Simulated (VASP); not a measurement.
CoP, 2 atoms in the cell. Symmetry: Fm-3m, No. 225, cubic system. The conventional cell has a = 4.622 Å, b = 4.622 Å, c = 4.622 Å, α = 90.00°, β = 90.00°, γ = 90.00°. Co (site symmetry m-3m) has 6 P at 2.31 Å as nearest neighbours. Around P (site symmetry m-3m) lie 6 Co at 2.31 Å. The cell was built by a generator and needn't be a form met in nature.

| Item | Value |
| --- | --- |
| Program | VASP 6.6.1 |
| Task | single point |
| Functional | PBE0(alpha) |
| Potentials or basis | VASP PAW PBE potentials, release 64 (Co, P) |
| Cutoff | 520 eV |
| k mesh | 5 × 5 × 5 |
| Occupations | fermi-dirac, width 0.05 eV |
| Spin | collinear spin, ferromagnetic start |
| Starting moments | [2.0, 0.0] μB |
| Share of exact exchange | 0.4 |
| Grid for exact exchange (PRECFOCK) | Fast |
| Exchange at q = 0 | truncated |
| Further INCAR settings | ALGO = Normal; EDIFF = 1e-06; NBANDS = 18 |

Potentials or basis: VASP PAW PBE potentials, release 64 (Co, P).

The run is started by

```bash
$ cat potpaw_PBE.64/Co/POTCAR potpaw_PBE.64/P/POTCAR > POTCAR
$ cp INCAR.step1 INCAR
$ mpirun -np 1 vasp_std > vasp.out
$ cp INCAR.step2 INCAR
$ mpirun -np 1 vasp_std > vasp.out
```

Hardware: 1 thread of Intel(R) Xeon(R) 6975P-C (Granite Rapids), on a shared host.

**Question.** How long does it take, and how much memory?

**Answer.** Wall time 5.2 min on 1 thread of Intel(R) Xeon(R) 6975P-C (Granite Rapids) (shared host), peak memory 0.15 GiB. Counts: scf iterations 18, k points 10.
